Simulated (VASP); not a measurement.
A cell of TlCl (CsCl type) near equilibrium:

```
TlCl
1.0
    3.89326     0.00000     0.00000
    0.00000     3.89326     0.00000
    0.00000     0.00000     3.89326
Tl Cl
1 1
Direct
  0.00000   0.00000   0.00000
  0.50000   0.50000   0.50000
```

The numbers are results of PBE GGA, VASP's PBE PAW potentials (set 64) (plane waves; VASP), not measurements.

Unless said otherwise, spin-orbit coupling is left out, though it shifts the bands of the heavy elements here.

```json
[
 {"run": "as it is", "ΔE (meV/atom)": "0.0", "σxx": "0.05", "σyy": "0.05", "σzz": "0.05", "largest shear component, with its sign (GPa)": "0.00", "gap (eV)": "2.19"},
 {"run": "after one change", "ΔE (meV/atom)": "2.6", "σxx": "-0.32", "σyy": "-1.10", "σzz": "-0.32", "largest shear component, with its sign (GPa)": "0.00", "gap (eV)": "2.16"}
]
```
Stress is in GPa, positive when the cell is compressed; gaps are those on the k-mesh, and 0.00 means metallic.

**Question.** What was changed between the two runs?
A) biaxial strain of +3.0 % in the yz plane
B) shear strain γ_xy = -1.5 %
C) uniaxial strain of -0.5 % along x
D) uniaxial strain of +3.0 % along y

**Answer.** D, uniaxial strain of +3.0 % along y

The compound is TlCl in the CsCl type structure.
